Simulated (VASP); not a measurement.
Calculation: PBE GGA, VASP's PBE PAW potentials (set 64) (plane waves; VASP).

The input files of a VASP run:

POSCAR:
```
Ru
1
    2.7078300000     0.0000000000     0.0000000000
   -1.3539150000     2.3450500000     0.0000000000
    0.0000000000     0.0000000000     4.2681000000
Ru
2
Direct
  0.3269710000   0.6590860000   0.2547690000
  0.6730290000   0.3409140000   0.7452310000
```

INCAR:
```
! general
SYSTEM =Ru
PREC   =Accurate
ENCUT  =300
LREAL  =.False.
LASPH  =.True.

! electronic loop
EDIFF  =1E-6
NELM   =100
ALGO   =Normal
LMAXMIX=4

! smearing
ISMEAR =-1
SIGMA  =0.1

! functional
GGA    =PE

! ions
ISIF   =2

! output
LWAVE  =.False.
LCHARG =.False.
```

### KPOINTS
```
K-points
0
gamma
10 10 6
```

POTCAR, in this order: Ru_pv (PBE.64 set). Program: vasp_std.

What VASP printed:

OSZICAR:
```
       N       E                     dE             d eps       ncg     rms          rms(c)
DAV:   1     0.195292476964E+03    0.19529E+03   -0.13753E+04 11552   0.118E+03
DAV:   2    -0.155340419890E+02   -0.21083E+03   -0.20618E+03 11730   0.390E+02
DAV:   3    -0.197492860876E+02   -0.42152E+01   -0.41412E+01 11460   0.596E+01
DAV:   4    -0.197882977578E+02   -0.39012E-01   -0.38993E-01 14002   0.519E+00
DAV:   5    -0.197890500521E+02   -0.75229E-03   -0.75227E-03 12144   0.532E-01    0.177E+01
DAV:   6    -0.185685644278E+02    0.12205E+01   -0.33042E+00 11042   0.188E+01    0.485E+00
DAV:   7    -0.184812768083E+02    0.87288E-01   -0.26094E-01 11220   0.481E+00    0.119E+00
DAV:   8    -0.184723452146E+02    0.89316E-02   -0.70355E-03 11116   0.991E-01    0.100E-01
DAV:   9    -0.184724170456E+02   -0.71831E-04   -0.35762E-04 15036   0.190E-01    0.456E-02
DAV:  10    -0.184724259405E+02   -0.88949E-05   -0.79363E-06 11616   0.255E-02    0.656E-03
DAV:  11    -0.184724255406E+02    0.39990E-06   -0.27659E-07  6014   0.475E-03
   1 F= -.18472426E+02 E0= -.18441233E+02  d E =-.623846E-01
```

File OUTCAR:
```
------------------------ aborting loop because EDIFF is reached ----------------------------------------
  FORCE on cell =-STRESS in cart. coord.  units (eV):
  Direction    XX          YY          ZZ          XY          YZ          ZX
  --------------------------------------------------------------------------------------
  Total        0.9718760      0.7858104      0.7640245      0.0332322     -0.0439482     -0.0181962
  in kB       57.4530823     46.4536935     45.1658090      1.9645453     -2.5980272     -1.0756822
  external PRESSURE =      49.6908616 kB  Pullay stress =       0.0000000 kB
  volume of cell :       27.10
      direct lattice vectors                 reciprocal lattice vectors
     2.707830000  0.000000000  0.000000000     0.369299402  0.213215070  0.000000000
    -1.353915000  2.345050000  0.000000000     0.000000000  0.426430140  0.000000000
     0.000000000  0.000000000  4.268100000     0.000000000  0.000000000  0.234296291
 POSITION                                       TOTAL-FORCE (eV/Angst)
 -----------------------------------------------------------------------------------
     -0.00696      1.54559      1.08738         0.099202      0.255702     -0.489493
      1.36088      0.79946      3.18072        -0.099202     -0.255702      0.489493
 -----------------------------------------------------------------------------------
    total drift:                               -0.000000      0.000000     -0.000000
  FREE ENERGIE OF THE ION-ELECTRON SYSTEM (eV)
  ---------------------------------------------------
  free  energy   TOTEN  =       -18.4724255406 eV

  energy  without entropy=      -18.4100409305  energy(sigma->0) =      -18.44123324
```
(Selected blocks of OUTCAR.)

At this cut-off the stress carries a Pulay error, which pulls relaxed volumes low.

The structure comes from a computed database's Ru entry; how it stands against other phases isn't given here. The cell was not relaxed at this level, atoms are displaced from their ideal sites.
